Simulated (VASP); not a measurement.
Consider the following.

```xyz
2
Lattice="0.0000 2.9250 2.9250 2.9250 0.0000 2.9250 2.9250 2.9250 0.0000" Properties=species:S:1:pos:R:3 pbc="T T T"
Hg     0.0000     0.0000     0.0000
S      1.4625     1.4625     1.4625
```

Method: PBE GGA, VASP's PBE PAW potentials (set 64) (plane waves; VASP 6.6.1). Numerical set-up: 300 eV cut-off, 5×5×5 Γ-centred mesh, Fermi-Dirac smearing of 0.010 eV, potentials Hg S.

### Question
Give the stress tensor in GPa (positive for a compressed cell).

### Answer

```
4.24  0.00  0.00
0.00  4.24  0.00
0.00  0.00  4.24
```
The pressure is its mean diagonal, 4.24 GPa.

The structure is a typed HgS crystal (F-43m). The cell was not relaxed at this level. The k-mesh is coarse (spacing up to 0.37 per Å, 2π included), so the numbers may not be converged in it.
